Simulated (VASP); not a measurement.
# Gd2SO2 (P-3m1) in VASP: a series of runs

The runs below take Gd2SO2 through single point, with LDA+U.

All numbers are computed with VASP 6.6.1; they aren't measurements. Logs are shortened: lines on timing, memory, paths and dates and some standing lists are left out, and cuts for length are marked.

## (1) The crystal as given

The structure is trigonal, space group P-3m1 (No. 164). The conventional cell has a = 3.874 Å, b = 3.874 Å, c = 6.598 Å, α = 90.00°, β = 90.00°, γ = 120.00°. Around Gd (site symmetry 3m) lie 4 O at 2.31 Å. O (site symmetry 3m) is surrounded by 4 Gd at 2.31 Å. Around S (site symmetry -3m) lie 6 Gd at 2.90 Å and 6 O at 3.31 Å.

The cell was built by a generator and needn't be a form met in nature.

## (2) Single point, LDA+U, collinear spin, typed start

Input file INCAR:

```
  ALGO = Normal
  EDIFF = 1E-6
  ENCUT = 520
  GGA = CA
  ISIF = 2
  ISMEAR = 0
  ISPIN = 2
  LASPH = T
  LCHARG = F
  LDAU = T
  LDAUJ = 0 0 0
  LDAUL = 3 -1 -1
  LDAUPRINT = 1
  LDAUTYPE = 2
  LDAUU = 3 0 0
  LMAXMIX = 6
  LORBIT = 11
  LREAL = F
  LWAVE = F
  MAGMOM = 7 7 0 0 0
  NBANDS = 39
  NELM = 150
  PREC = Accurate
  SIGMA = 0.05
```

Input file KPOINTS:

```
k-points
0
Gamma
  6 6 3
```

Input file POSCAR:

```
Gd2SO2
1.0
    3.8735225400      0.0000000000      0.0000000000
   -1.9367612700      3.3545689200      0.0000000000
    0.0000000000      0.0000000000      6.5975458700
Gd O S
2 2 1
Direct
    0.3333333333      0.6666666667      0.2800000000
    0.6666666667      0.3333333333      0.7200000000
    0.3333333333      0.6666666667      0.6300000000
    0.6666666667      0.3333333333      0.3700000000
    0.0000000000      0.0000000000      0.0000000000
```

Potentials or basis: VASP PAW PBE potentials, release 64 (Gd, O, S).

Command:

```
$ cat potpaw_PBE.64/Gd/POTCAR potpaw_PBE.64/O/POTCAR potpaw_PBE.64/S/POTCAR > POTCAR
$ mpirun -np 1 vasp_std > vasp.out
```

OUTCAR:

```text
EDIFF = 1E-6
   ENCUT = 520
   GGA = CA
   ISIF = 2
   ISMEAR = 0
   ISPIN = 2
   LASPH = T
   LORBIT = 11
   LREAL = F
   NELM = 150
   PREC = Accurate

 ion  position               nearest neighbor table
   1  0.333  0.667  0.280-   3 2.31   4 2.31   4 2.31   4 2.31   5 2.90   5 2.90   5 2.90
   2  0.667  0.333  0.720-   4 2.31   3 2.31   3 2.31   3 2.31   5 2.90   5 2.90   5 2.90
   3  0.333  0.667  0.630-   1 2.31   2 2.31   2 2.31   2 2.31
   4  0.667  0.333  0.370-   2 2.31   1 2.31   1 2.31   1 2.31
   5  0.000  0.000  0.000-   1 2.90   2 2.90   2 2.90   1 2.90   2 2.90   1 2.90

  LATTYP: Found a hexagonal cell.
 ALAT       =     3.8735225400
 C/A-ratio  =     1.7032418947

  Lattice vectors:

 A1 = (   3.8735225400,   0.0000000000,   0.0000000000)
 A2 = (  -1.9367612700,   3.3545689200,   0.0000000000)
 A3 = (   0.0000000000,   0.0000000000,   6.5975458700)

Analysis of symmetry for initial positions (statically):
=====================================================================
 Subroutine PRICEL returns:
 Original cell was already a primitive cell.

 Routine SETGRP: Setting up the symmetry group for a
 hexagonal supercell.

 Subroutine GETGRP returns: Found 12 space group operations
 (whereof 12 operations were pure point group operations)
 out of a pool of 24 trial point group operations.

The static configuration has the point symmetry D_3d.

Analysis of symmetry for dynamics (positions and initial velocities):
=====================================================================
 Subroutine PRICEL returns:
 Original cell was already a primitive cell.

 Routine SETGRP: Setting up the symmetry group for a
 hexagonal supercell.

 Subroutine GETGRP returns: Found 12 space group operations
 (whereof 12 operations were pure point group operations)
 out of a pool of 24 trial point group operations.

The dynamic configuration has the point symmetry D_3d.

Analysis of structural, dynamic, and magnetic symmetry:
=====================================================================
 Subroutine PRICEL returns:
 Original cell was already a primitive cell.

 Routine SETGRP: Setting up the symmetry group for a
 hexagonal supercell.

 Subroutine GETGRP returns: Found 12 space group operations
 (whereof 12 operations were pure point group operations)
 out of a pool of 24 trial point group operations.

The overall configuration has the point symmetry D_3d.

 Subroutine INISYM returns: Found 12 space group operations
 (whereof 12 operations are pure point group operations),
 and found     1 'primitive' translations

----------------------------------------------------------------------------------------

                                     Primitive cell

  volume of cell :      85.7285

  direct lattice vectors                    reciprocal lattice vectors
     3.873522540  0.000000000  0.000000000     0.258162948  0.149050448  0.000000000
    -1.936761270  3.354568920  0.000000000     0.000000000  0.298100896  0.000000000
     0.000000000  0.000000000  6.597545870     0.000000000  0.000000000  0.151571512

  length of vectors
     3.873522540  3.873522538  6.597545870     0.298100896  0.298100896  0.151571512

  position of ions in fractional coordinates (direct lattice)
     0.333333333  0.666666667  0.280000000
     0.666666667  0.333333333  0.720000000
     0.333333333  0.666666667  0.630000000
     0.666666667  0.333333333  0.370000000
     0.000000000  0.000000000  0.000000000

  ion indices of the primitive-cell ions
   primitive index   ion index
                 1           1
                 2           2
[... 147 lines left out ...]
  o =  0.9917  v = -0.0000 -0.0000  0.9121  0.0000  0.0000 -0.4101 -0.0000  0.0000  0.0000  0.0000  0.0000  0.0000  0.0000  0.0000      0.0000  0.0000  0.0000  0.0000  0.0000  0.0000  0.0000  0.0000  0.0000  0.0000  0.0000  0.0000  0.0000  0.0000
  o =  0.9917  v = -0.0000 -0.4101 -0.0000 -0.0000  0.9121  0.0000 -0.0000  0.0000  0.0000  0.0000  0.0000  0.0000  0.0000  0.0000      0.0000  0.0000  0.0000  0.0000  0.0000  0.0000  0.0000  0.0000  0.0000  0.0000  0.0000  0.0000  0.0000  0.0000
  o =  0.9944  v = -0.5641  0.0000  0.0000 -0.8257 -0.0000  0.0000  0.0000  0.0000  0.0000  0.0000  0.0000  0.0000  0.0000  0.0000      0.0000  0.0000  0.0000  0.0000  0.0000  0.0000  0.0000  0.0000  0.0000  0.0000  0.0000  0.0000  0.0000  0.0000

atom =   2  type =  1  l = 3

 onsite density matrix

spin component  1

  0.9918 -0.0000 -0.0000  0.0018 -0.0000 -0.0000 -0.0000
 -0.0000  0.9910 -0.0000 -0.0000 -0.0003 -0.0000  0.0000
 -0.0000 -0.0000  0.9916 -0.0000 -0.0000 -0.0003  0.0000
  0.0018 -0.0000 -0.0000  0.9932 -0.0000 -0.0000  0.0000
 -0.0000 -0.0003 -0.0000 -0.0000  0.9916 -0.0000 -0.0000
 -0.0000 -0.0000 -0.0003 -0.0000 -0.0000  0.9910  0.0000
 -0.0000  0.0000  0.0000  0.0000 -0.0000  0.0000  0.9915

spin component  2

  0.0153 -0.0000 -0.0000  0.0069 -0.0000 -0.0000  0.0000
 -0.0000  0.0095 -0.0000 -0.0000 -0.0010 -0.0000  0.0000
 -0.0000 -0.0000  0.0098 -0.0000  0.0000 -0.0010  0.0000
  0.0069 -0.0000 -0.0000  0.0161  0.0000 -0.0000  0.0000
 -0.0000 -0.0010  0.0000  0.0000  0.0098  0.0000 -0.0000
 -0.0000 -0.0000 -0.0010 -0.0000  0.0000  0.0095  0.0000
  0.0000  0.0000  0.0000  0.0000 -0.0000  0.0000  0.0077

 occupancies and eigenvectors

  o =  0.0077  v =  0.0000  0.0000  0.0000  0.0000  0.0000  0.0000  0.0000 -0.0000 -0.0000  0.0000  0.0000 -0.0000  0.0000 -1.0000      0.0000  0.0000  0.0000  0.0000  0.0000  0.0000  0.0000  0.0000  0.0000  0.0000  0.0000  0.0000  0.0000  0.0000
  o =  0.0087  v =  0.0000  0.0000  0.0000  0.0000  0.0000  0.0000  0.0000 -0.0000 -0.0000  0.6511  0.0000 -0.0000  0.7590  0.0000      0.0000  0.0000  0.0000  0.0000  0.0000  0.0000  0.0000  0.0000  0.0000  0.0000  0.0000  0.0000  0.0000  0.0000
  o =  0.0087  v =  0.0000  0.0000  0.0000  0.0000  0.0000  0.0000  0.0000  0.0000 -0.7590 -0.0000 -0.0000 -0.6511 -0.0000  0.0000      0.0000  0.0000  0.0000  0.0000  0.0000  0.0000  0.0000  0.0000  0.0000  0.0000  0.0000  0.0000  0.0000  0.0000
  o =  0.0087  v =  0.0000  0.0000  0.0000  0.0000  0.0000  0.0000  0.0000  0.7287 -0.0000  0.0000 -0.6849 -0.0000  0.0000 -0.0000      0.0000  0.0000  0.0000  0.0000  0.0000  0.0000  0.0000  0.0000  0.0000  0.0000  0.0000  0.0000  0.0000  0.0000
  o =  0.0106  v =  0.0000  0.0000  0.0000  0.0000  0.0000  0.0000  0.0000  0.0000 -0.0000 -0.7590 -0.0000  0.0000  0.6511 -0.0000      0.0000  0.0000  0.0000  0.0000  0.0000  0.0000  0.0000  0.0000  0.0000  0.0000  0.0000  0.0000  0.0000  0.0000
  o =  0.0106  v =  0.0000  0.0000  0.0000  0.0000  0.0000  0.0000  0.0000 -0.0000 -0.6511  0.0000  0.0000  0.7590 -0.0000 -0.0000      0.0000  0.0000  0.0000  0.0000  0.0000  0.0000  0.0000  0.0000  0.0000  0.0000  0.0000  0.0000  0.0000  0.0000
  o =  0.0226  v =  0.0000  0.0000  0.0000  0.0000  0.0000  0.0000  0.0000 -0.6849  0.0000  0.0000 -0.7287  0.0000  0.0000 -0.0000      0.0000  0.0000  0.0000  0.0000  0.0000  0.0000  0.0000  0.0000  0.0000  0.0000  0.0000  0.0000  0.0000  0.0000
  o =  0.9906  v =  0.8257  0.0000  0.0000 -0.5641  0.0000 -0.0000  0.0000  0.0000  0.0000  0.0000  0.0000  0.0000  0.0000  0.0000      0.0000  0.0000  0.0000  0.0000  0.0000  0.0000  0.0000  0.0000  0.0000  0.0000  0.0000  0.0000  0.0000  0.0000
  o =  0.9909  v =  0.0000  0.0000  0.4101 -0.0000  0.0000  0.9121  0.0000  0.0000  0.0000  0.0000  0.0000  0.0000  0.0000  0.0000      0.0000  0.0000  0.0000  0.0000  0.0000  0.0000  0.0000  0.0000  0.0000  0.0000  0.0000  0.0000  0.0000  0.0000
  o =  0.9909  v =  0.0000 -0.9121  0.0000 -0.0000 -0.4101  0.0000 -0.0000  0.0000  0.0000  0.0000  0.0000  0.0000  0.0000  0.0000      0.0000  0.0000  0.0000  0.0000  0.0000  0.0000  0.0000  0.0000  0.0000  0.0000  0.0000  0.0000  0.0000  0.0000
  o =  0.9915  v =  0.0000  0.0000  0.0000 -0.0000 -0.0000 -0.0000 -1.0000  0.0000  0.0000  0.0000  0.0000  0.0000  0.0000  0.0000      0.0000  0.0000  0.0000  0.0000  0.0000  0.0000  0.0000  0.0000  0.0000  0.0000  0.0000  0.0000  0.0000  0.0000
  o =  0.9917  v = -0.0000  0.0000  0.9121  0.0000 -0.0000 -0.4101  0.0000  0.0000  0.0000  0.0000  0.0000  0.0000  0.0000  0.0000      0.0000  0.0000  0.0000  0.0000  0.0000  0.0000  0.0000  0.0000  0.0000  0.0000  0.0000  0.0000  0.0000  0.0000
  o =  0.9917  v = -0.0000  0.4101 -0.0000 -0.0000 -0.9121  0.0000  0.0000  0.0000  0.0000  0.0000  0.0000  0.0000  0.0000  0.0000      0.0000  0.0000  0.0000  0.0000  0.0000  0.0000  0.0000  0.0000  0.0000  0.0000  0.0000  0.0000  0.0000  0.0000
  o =  0.9944  v = -0.5641 -0.0000  0.0000 -0.8257  0.0000  0.0000  0.0000  0.0000  0.0000  0.0000  0.0000  0.0000  0.0000  0.0000      0.0000  0.0000  0.0000  0.0000  0.0000  0.0000  0.0000  0.0000  0.0000  0.0000  0.0000  0.0000  0.0000  0.0000

 number of electron      53.9999984 magnetization      13.9999990

 Free energy of the ion-electron system (eV)
  ---------------------------------------------------
  ext. energy  EPLUGINS =         0.00000000
  ---------------------------------------------------
  free energy    TOTEN  =       -55.32949500 eV

  energy without entropy =      -55.32949500  energy(sigma->0) =      -55.32949500

 E-fermi :   2.9259     XC(G=0): -11.1396

 val. band max:        2.6121632037   @ k =   0.0000   0.0000   0.3333
 cond. band min:       5.2091647847   @ k =   0.0000   0.0000   0.0000
 fundamental gap:      2.5970015810
 Fermi energy:         2.9259454928

 spin component 1

 k-point     1 :       0.0000    0.0000    0.0000
  band No.  band energies     occupation
      1     -40.3479      1.00000
      2     -40.3081      1.00000
      3     -18.5877      1.00000
      4     -17.8385      1.00000
      5     -17.8385      1.00000
      6     -17.7558      1.00000
[... 703 lines left out ...]
     38       8.1553      0.00000
     39       8.9464      0.00000
 Fermi energy:         2.9259454928

 spin component 2

 k-point     1 :       0.0000    0.0000    0.0000
  band No.  band energies     occupation
      1     -37.5125      1.00000
      2     -37.4587      1.00000
      3     -16.9887      1.00000
      4     -15.7903      1.00000
      5     -15.7903      1.00000
      6     -15.6989      1.00000
[... 703 lines left out ...]
     38       8.8815      0.00000
     39       9.7690      0.00000

------------------------ aborting loop because EDIFF is reached ----------------------------------------

  FORCE on cell =-STRESS in cart. coord.  units (eV):
  Direction    XX          YY          ZZ          XY          YZ          ZX
  --------------------------------------------------------------------------------------
  -------------------------------------------------------------------------------------
  Total       -3.6233602     -3.6233602     -2.7248657     -0.0000000      0.0000000     -0.0000000
  in kB      -67.7168691    -67.7168690    -50.9249332     -0.0000000      0.0000000     -0.0000000
  external PRESSURE =     -62.1195571 kB  Pullay stress =       0.0000000 kB

 VOLUME and BASIS-vectors are now :
 -----------------------------------------------------------------------------
  energy-cutoff  :      520.00
  volume of cell :       85.73
      direct lattice vectors                 reciprocal lattice vectors
     3.873522540  0.000000000  0.000000000     0.258162948  0.149050448  0.000000000
    -1.936761270  3.354568920  0.000000000     0.000000000  0.298100896  0.000000000
     0.000000000  0.000000000  6.597545870     0.000000000  0.000000000  0.151571512

 POSITION                                       TOTAL-FORCE (eV/Angst)
 -----------------------------------------------------------------------------------
     -0.00000      2.23638      1.84731         0.000000     -0.000000      0.336723
      1.93676      1.11819      4.75023        -0.000000      0.000000     -0.336723
     -0.00000      2.23638      4.15645        -0.000000      0.000000     -0.019795
      1.93676      1.11819      2.44109        -0.000000     -0.000000      0.019795
      0.00000      0.00000      0.00000         0.000000      0.000000      0.000000
 -----------------------------------------------------------------------------------
    total drift:                               -0.000000      0.000000     -0.000000

  FREE ENERGIE OF THE ION-ELECTRON SYSTEM (eV)
  ---------------------------------------------------
  free  energy   TOTEN  =       -55.3294950035 eV

  energy  without entropy=      -55.3294950035  energy(sigma->0) =      -55.32949500

 total charge

# of ion       s       p       d       f       tot
--------------------------------------------------
    1        2.023   5.618   0.487   7.011  15.139
    2        2.023   5.618   0.487   7.011  15.139
    3        1.547   3.446   0.000   0.000   4.994
    4        1.547   3.446   0.000   0.000   4.994
    5        1.306   2.450   0.000   0.000   3.756
--------------------------------------------------
tot          8.447  20.579   0.974  14.021  44.021

 magnetization (x)

# of ion       s       p       d       f       tot
--------------------------------------------------
    1       -0.003  -0.064   0.041   6.859   6.833
    2       -0.003  -0.064   0.041   6.859   6.833
    3       -0.002  -0.013   0.000   0.000  -0.016
    4       -0.002  -0.013   0.000   0.000  -0.016
    5       -0.002  -0.012   0.000   0.000  -0.014
--------------------------------------------------
tot         -0.013  -0.167   0.083  13.717  13.621
```

It took 3.7 min on 1 thread of Intel Xeon Platinum 8488C (Sapphire Rapids), shared host; peak memory 0.25 GiB.

What came out:

```yaml
Free_energy: -55.3295 eV
Pressure: -6.2 GPa
Largest_force: 0.337 eV/Å
Band_gap_on_the_k_mesh: 2.60 eV, indirect (least direct gap 2.68 eV)
Net_moment: 14.00 μB per cell
Site_moments: Gd +6.83; O -0.02; S -0.01 μB
Valence_electrons_inside_the_program's_atomic_spheres: Gd 15.14; O 4.99; S 3.76
```

Forces on the atoms (eV/Å):
```
Gd   0.000  0.000  0.337
Gd   0.000  0.000 -0.337
O    0.000  0.000 -0.020
O    0.000  0.000  0.020
S    0.000  0.000  0.000
```

Levels at points of the mesh, in eV from the valence-band top:
Spin up:
```csv
k point,band 32,band 33,band 34,band 35,band 36,band 37
"(0.00, 0.00, 0.00)",-0.23,-0.08,-0.08,3.10,3.92,3.92
"(0.50, 0.00, 0.00)",-1.39,-0.93,-0.89,3.12,5.01,5.44
```
Spin down:
| k point | band 18 | band 19 | band 20 | band 21 | band 22 | band 23 |
| --- | --- | --- | --- | --- | --- | --- |
| (0.00, 0.00, 0.00) | -0.43 | -0.26 | -0.26 | 2.60 | 3.48 | 3.48 |
| (0.50, 0.00, 0.00) | -1.56 | -1.05 | -0.95 | 2.87 | 3.33 | 3.50 |

Eigenvalues of the final occupation matrices:
```csv
site,spin,trace,eigenvalues
site 1 f,1,6.94,0.99 0.99 0.99 0.99 0.99 0.99 0.99
site 1 f,2,0.08,0.01 0.01 0.01 0.01 0.01 0.01 0.02
site 2 f,1,6.94,0.99 0.99 0.99 0.99 0.99 0.99 0.99
site 2 f,2,0.08,0.01 0.01 0.01 0.01 0.01 0.01 0.02
```

Caveat: the PAW data sets were made with another functional, which shifts forces and pressure a little; spin-orbit coupling is left out, which moves the levels of the heavy elements; an odd mesh through Γ misses points on the zone boundary, where band edges often lie. The state reached can hang on the start; a lower one may exist.

(Continued in part 2 of 2.)
